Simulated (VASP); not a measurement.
Computed with rev-vdW-DF2, VASP's PBE PAW potentials (set 64) (plane waves; VASP 6.6.1).

VASP input:

POSCAR:
```
TaC
1
    0.0000000000     2.2328670920     2.2328670920
    2.2328670920     0.0000000000     2.2328670920
    2.2328670920     2.2328670920    -0.0000000000
Ta C
1 1
Direct
  0.0000000000   0.0000000000   0.0000000000
  0.5000000000   0.5000000000   0.5000000000
```

**KPOINTS**
```
k-points along high-symmetry lines
15
Line-mode
Reciprocal
  0.000000   0.000000   0.000000 ! GAMMA
  0.500000   0.000000   0.500000 ! X

  0.500000   0.000000   0.500000 ! X
  0.625000   0.250000   0.625000 ! U

  0.375000   0.375000   0.750000 ! K
  0.000000   0.000000   0.000000 ! GAMMA

  0.000000   0.000000   0.000000 ! GAMMA
  0.500000   0.500000   0.500000 ! L

  0.500000   0.500000   0.500000 ! L
  0.500000   0.250000   0.750000 ! W

  0.500000   0.250000   0.750000 ! W
  0.500000   0.000000   0.500000 ! X
```

**INCAR**
```
! general
SYSTEM   = TaC
PREC     = Accurate
ENCUT    = 520   ! plane-wave cut-off (eV)
LREAL    = F   ! projection in real space or not
LASPH    = T
ICHARG   = 11

! electronic loop
EDIFF    = 1E-7
NELM     = 100
ALGO     = Normal
LMAXMIX  = 6

! smearing
ISMEAR   = 0
SIGMA    = 0.05

! functional
GGA      = MK
LUSE_VDW = T
AGGAC    = 0.0
PARAM1   = 0.1234568
PARAM2   = 0.7114
ZAB_VDW  = -1.8867

! output
LWAVE    = F
LCHARG   = F
LORBIT   = 11   ! lm-projected
```

POTCAR, in this order: Ta_pv C (PBE.64 set). Program: vasp_std. Read from the step before: CHGCAR.

Output of the run:

### OSZICAR
```
       N       E                     dE             d eps       ncg     rms          rms(c)
DAV:   1     0.817826503951E+02    0.81783E+02   -0.84177E+03  1980   0.134E+03
DAV:   2    -0.133020486667E+02   -0.95085E+02   -0.91376E+02  2295   0.313E+02
DAV:   3    -0.161752506091E+02   -0.28732E+01   -0.27309E+01  2545   0.465E+01
DAV:   4    -0.162411275844E+02   -0.65877E-01   -0.62976E-01  2412   0.545E+00
DAV:   5    -0.162428096938E+02   -0.16821E-02   -0.16235E-02  2514   0.569E-01
DAV:   6    -0.162428616388E+02   -0.51945E-04   -0.51894E-04  2474   0.788E-02
DAV:   7    -0.162428632427E+02   -0.16039E-05   -0.16047E-05  2517   0.107E-02
DAV:   8    -0.162428632787E+02   -0.35973E-07   -0.35502E-07  1899   0.187E-03
   1 F= -.16242863E+02 E0= -.16242411E+02  d E =-.905325E-03
```

**OUTCAR**
```
 val. band max:        7.5358644744   @ k =   0.0357   0.0357   0.0357

 cond. band min:       7.5969780582   @ k =   0.5000   0.1250   0.6250



 k-point     1 :       0.0000    0.0000    0.0000
  band No.  band energies     occupation
      1     -26.8806      2.00000
      2     -26.8806      2.00000
      3     -26.8806      2.00000
      4      -6.4826      2.00000
      5       6.8941      2.00000
      6       6.8941      2.00000
      7       6.8941      2.00000
      8       7.7563      0.00000
      9       7.7563      0.00000
     10       7.7563      0.00000
     11       8.8725      0.00000

 k-point     2 :       0.0357    0.0000    0.0357
  band No.  band energies     occupation
      1     -26.8893      2.00000
      2     -26.8837      2.00000
      3     -26.8837      2.00000
      4      -6.4349      2.00000
      5       6.7298      2.00000
      6       6.7298      2.00000
      7       6.8341      2.00000
      8       7.0591      2.00000
      9       7.9852      0.00000
     10       7.9852      0.00000
     11       8.8928      0.00000

 k-point     3 :       0.0714    0.0000    0.0714
  band No.  band energies     occupation
      1     -26.9147      2.00000
      2     -26.8927      2.00000
      3     -26.8927      2.00000
      4      -6.2944      2.00000
      5       6.0349      2.00000
      6       6.4498      2.00000
      7       6.4498      2.00000
      8       6.6628      2.00000
      9       8.4562      0.00000
     10       8.4562      0.00000
     11       8.9528      0.00000

 k-point     4 :       0.1071    0.0000    0.1071
  band No.  band energies     occupation
      1     -26.9550      2.00000
      2     -26.9073      2.00000
      3     -26.9073      2.00000
      4      -6.0699      2.00000
      5       5.0429      2.00000
      6       6.1983      2.00000
      7       6.1983      2.00000
      8       6.4030      2.00000
      9       9.0158      0.00000
     10       9.0158      0.00000
...
```

The density is held fixed in this step, so its total energy and stress have no physical meaning. Unless said otherwise, spin-orbit coupling is left out, though it shifts the bands of the heavy elements here.

The compound is TaC in the rock salt structure. It was relaxed first. The electron count is odd and the run is not spin-polarised, which forces a metal.
